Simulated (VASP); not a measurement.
Method: PBE GGA, VASP's PBE PAW potentials (set 64) (plane waves; VASP).

A VASP calculation is set up with these files.

KPOINTS:
```
kpoints
0
gamma
 10 10 6
```

### POSCAR
```
Dy
1
    1.8309000000    -3.1712120000     0.0000000000
    1.8309000000     3.1712120000     0.0000000000
    0.0000000000     0.0000000000     5.7630000000
Dy
2
Direct
  0.3333330000   0.6666670000   0.2500000000
  0.6666670000   0.3333330000   0.7500000000
```

**INCAR**
```
ISIF  =  2
LASPH  =  .TRUE.
LREAL  =  .FALSE.   # projection in real space or not
LMAXMIX  =  6   # l cut-off of mixed one-centre charges
BMIX  =  1.0
NELM  =  100
ENCUT  =  400
AMIX  =  0.2
SYSTEM  =  Dy
GGA  =  PE
LCHARG  =  .FALSE.
ISMEAR  =  1
SIGMA  =  0.1   # width (eV)
LWAVE  =  .FALSE.
ALGO  =  Normal   # blocked Davidson
PREC  =  Accurate
EDIFF  =  1E-6   # SCF stop (eV)
IMIX  =  1
```

POTCAR, in this order: Dy_3 (PBE.64 set). Program: vasp_std.

The resulting files:

### OSZICAR
```
       N       E                     dE             d eps       ncg     rms          rms(c)
DAV:   1     0.387431765239E+02    0.38743E+02   -0.77629E+03  1464   0.101E+03
DAV:   2    -0.648750437978E+01   -0.45231E+02   -0.44375E+02  1486   0.263E+02
DAV:   3    -0.896222684482E+01   -0.24747E+01   -0.23047E+01  2041   0.347E+01
DAV:   4    -0.904788051122E+01   -0.85654E-01   -0.84230E-01  1872   0.735E+00
DAV:   5    -0.905162939451E+01   -0.37489E-02   -0.37468E-02  2194   0.100E+00    0.231E+01
DAV:   6    -0.904928987335E+01    0.23395E-02   -0.67858E-03  2181   0.746E-01    0.184E+01
DAV:   7    -0.904861819473E+01    0.67168E-03   -0.45584E-03  2236   0.614E-01    0.148E+01
DAV:   8    -0.904901941762E+01   -0.40122E-03   -0.23124E-03  2232   0.443E-01    0.118E+01
DAV:   9    -0.904979504429E+01   -0.77563E-03   -0.13064E-03  2202   0.335E-01    0.945E+00
DAV:  10    -0.905060748472E+01   -0.81244E-03   -0.76888E-04  2207   0.258E-01    0.755E+00
DAV:  11    -0.905131730228E+01   -0.70982E-03   -0.44017E-04  2184   0.197E-01    0.604E+00
DAV:  12    -0.905188532511E+01   -0.56802E-03   -0.25903E-04  2207   0.152E-01    0.482E+00
DAV:  13    -0.905231753084E+01   -0.43221E-03   -0.15154E-04  2187   0.118E-01    0.386E+00
DAV:  14    -0.905263577707E+01   -0.31825E-03   -0.89327E-05  2187   0.914E-02    0.308E+00
DAV:  15    -0.905286491459E+01   -0.22914E-03   -0.53118E-05  2192   0.714E-02    0.246E+00
DAV:  16    -0.905302725713E+01   -0.16234E-03   -0.31776E-05  2174   0.560E-02    0.197E+00
DAV:  17    -0.905314091349E+01   -0.11366E-03   -0.19190E-05  2172   0.442E-02    0.157E+00
DAV:  18    -0.905321977454E+01   -0.78861E-04   -0.11682E-05  2148   0.350E-02    0.125E+00
DAV:  19    -0.905327411957E+01   -0.54345E-04   -0.71781E-06  2087   0.279E-02    0.100E+00
DAV:  20    -0.905331136912E+01   -0.37250E-04   -0.44026E-06  1739   0.224E-02    0.800E-01
DAV:  21    -0.905333679898E+01   -0.25430E-04   -0.28864E-06  1452   0.187E-02    0.638E-01
DAV:  22    -0.905335409456E+01   -0.17296E-04   -0.16211E-06  1106   0.150E-02    0.510E-01
DAV:  23    -0.905336584196E+01   -0.11747E-04   -0.16880E-06  1094   0.131E-02    0.407E-01
DAV:  24    -0.905337381607E+01   -0.79741E-05   -0.83253E-07   928   0.973E-03    0.325E-01
DAV:  25    -0.905337922623E+01   -0.54102E-05   -0.70027E-07   818   0.849E-03    0.259E-01
DAV:  26    -0.905338290340E+01   -0.36772E-05   -0.41147E-07   758   0.648E-03    0.207E-01
DAV:  27    -0.905338539221E+01   -0.24888E-05   -0.25245E-07   748   0.580E-03    0.165E-01
DAV:  28    -0.905338707581E+01   -0.16836E-05   -0.19543E-07   738   0.507E-03    0.132E-01
DAV:  29    -0.905338821973E+01   -0.11439E-05   -0.14287E-07   728   0.431E-03    0.105E-01
DAV:  30    -0.905338899585E+01   -0.77612E-06   -0.89529E-08   728   0.384E-03
   1 F= -.90533890E+01 E0= -.90544955E+01  d E =0.331966E-02
```

### OUTCAR
```
------------------------ aborting loop because EDIFF is reached ----------------------------------------
  FORCE on cell =-STRESS in cart. coord.  units (eV):
  Direction    XX          YY          ZZ          XY          YZ          ZX
  --------------------------------------------------------------------------------------
  Total       -0.5915132     -0.5915132     -1.1018872      0.0000000     -0.0000000     -0.0000000
  in kB      -14.1614093    -14.1614108    -26.3802674      0.0000000     -0.0000000     -0.0000000
  external PRESSURE =     -18.2343625 kB  Pullay stress =       0.0000000 kB
  volume of cell :       66.92
      direct lattice vectors                 reciprocal lattice vectors
     1.830900000 -3.171212000  0.000000000     0.273089737 -0.157668425  0.000000000
     1.830900000  3.171212000  0.000000000     0.273089737  0.157668425  0.000000000
     0.000000000  0.000000000  5.763000000     0.000000000  0.000000000  0.173520736
 POSITION                                       TOTAL-FORCE (eV/Angst)
 -----------------------------------------------------------------------------------
      1.83090      1.05707      1.44075         0.000000      0.000000      0.000000
      1.83090     -1.05707      4.32225        -0.000000     -0.000000      0.000000
 -----------------------------------------------------------------------------------
    total drift:                               -0.000004      0.000106     -0.000011
  FREE ENERGIE OF THE ION-ELECTRON SYSTEM (eV)
  ---------------------------------------------------
  free  energy   TOTEN  =        -9.0533889958 eV

  energy  without entropy=       -9.0567086543  energy(sigma->0) =       -9.05449555
```
(Selected blocks of OUTCAR.)

The 4f electrons are frozen in the core of the lanthanide potential, so the 4f levels and their magnetism are missing from this metal.

The crystal is elemental Dy in the hcp structure. The cell was not relaxed: it is held stretched, larger than that of real Dy, hence the negative pressure. The run is one of a series of settings (AMIX = 0.2, BMIX = 1.0, IMIX = 1 against the base run), some of them coarse on purpose.
